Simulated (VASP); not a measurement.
Given:

```
Rh
1.0
    2.70805     0.00000     0.00000
    0.00000     2.70805     0.00000
    0.00000     0.00000    26.60678
Rh
6
Direct
  0.00000   0.50000   0.32008
  0.50000   0.00000   0.39204
  0.00000   0.50000   0.46402
  0.50000   0.00000   0.53599
  0.00000   0.50000   0.60796
  0.50000   0.00000   0.67992
```

Level of theory: PBE GGA, VASP's PBE PAW potentials (set 64) (plane waves; VASP). Settings: PREC = Normal, EDIFF = 1E-5, 400 eV cut-off, 10×10×1 Γ-centred mesh, first-order Methfessel-Paxton smearing of 0.10 eV, potentials Rh_pv.

Q: The ions are relaxed. What does this cell relax into?

A: 
```
Rh
1.0
    2.70805     0.00000     0.00000
    0.00000     2.70805     0.00000
    0.00000     0.00000    26.60678
Rh
6
Direct
  0.00000   0.50000   0.32295
  0.50000   0.00000   0.39170
  0.00000   0.50000   0.46367
  0.50000   0.00000   0.53633
  0.00000   0.50000   0.60830
  0.50000   0.00000   0.67705
```

Q: How much energy does the relaxation gain?

A: The energy (σ→0) changes by -9.7 meV/atom, in 9 ionic steps.

```json
[
 {"step": "1", "E(σ→0) (eV)": "-41.3573", "max force (eV/Å)": "0.620", "pressure (GPa)": "-3.17", "volume (Å³)": "195.12"},
 {"step": "2", "E(σ→0) (eV)": "-41.4054", "max force (eV/Å)": "0.247", "pressure (GPa)": "-2.67", "volume (Å³)": "195.12"},
 {"step": "3", "E(σ→0) (eV)": "-41.4100", "max force (eV/Å)": "0.099", "pressure (GPa)": "-2.43", "volume (Å³)": "195.12"},
 {"step": "4", "E(σ→0) (eV)": "-41.4115", "max force (eV/Å)": "0.074", "pressure (GPa)": "-2.31", "volume (Å³)": "195.12"},
 {"step": "5", "E(σ→0) (eV)": "-41.4123", "max force (eV/Å)": "0.139", "pressure (GPa)": "-2.15", "volume (Å³)": "195.12"},
 {"step": "6", "E(σ→0) (eV)": "-41.4132", "max force (eV/Å)": "0.125", "pressure (GPa)": "-2.04", "volume (Å³)": "195.12"},
 {"step": "7", "E(σ→0) (eV)": "-41.4148", "max force (eV/Å)": "0.078", "pressure (GPa)": "-1.80", "volume (Å³)": "195.12"},
 {"step": "8", "E(σ→0) (eV)": "-41.4149", "max force (eV/Å)": "0.062", "pressure (GPa)": "-1.69", "volume (Å³)": "195.12"},
 {"step": "9", "E(σ→0) (eV)": "-41.4152", "max force (eV/Å)": "0.013", "pressure (GPa)": "-1.76", "volume (Å³)": "195.12"}
]
```

The cell is a thin slab with vacuum, built from Rh (fcc): (100) face.
